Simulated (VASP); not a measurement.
Consider the following.

```
Hg2MnTe3
1.0
    4.55961     0.00000     0.00000
   -2.27981     3.94874     0.00000
    0.00000     0.00000    10.98394
Mn Hg Te
1 2 3
Direct
  0.33333   0.66667   0.66151
  0.00000   0.00000   0.99578
  0.66667   0.33333   0.33977
  0.00000   0.00000   0.25086
  0.66667   0.33333   0.59757
  0.33333   0.66667   0.90449
```

Computed with PBEsol GGA, VASP's PBE PAW potentials (set 64) (plane waves; VASP). Settings: 400 eV cut-off, 7×7×3 Γ-centred mesh, first-order Methfessel-Paxton smearing of 0.10 eV, potentials Mn_pv Hg Te.

The run has a spin-polarised start. Other spin orders were not tried in this run. Unless said otherwise, spin-orbit coupling is left out, though it shifts the bands of the heavy elements here.

Problem. What does the run give for the cell moment, energy per atom (σ→0), band gap (on the k-mesh) with the smallest direct gap where there is one?

Solution. 
The band gap (on the k-mesh) is none (metal, semimetal or under 0.01 eV). The cell moment is 4.97 μB. The energy per atom (σ→0) is -3.620 eV/atom.

Problem. Give the moment on each site (PAW-sphere projection).

Solution. 
| site | moment (μB) |
|---|---|
| Mn1 | 4.22 |
| Hg2 | 0.03 |
| Hg3 | 0.02 |
| Te4 | 0.04 |
| Te5 | 0.03 |
| Te6 | 0.03 |

The structure comes from a computed database's MnHg2Te3 entry (P3m1); how it stands against other phases isn't given here. It was relaxed first. The start is the result of an earlier pass.
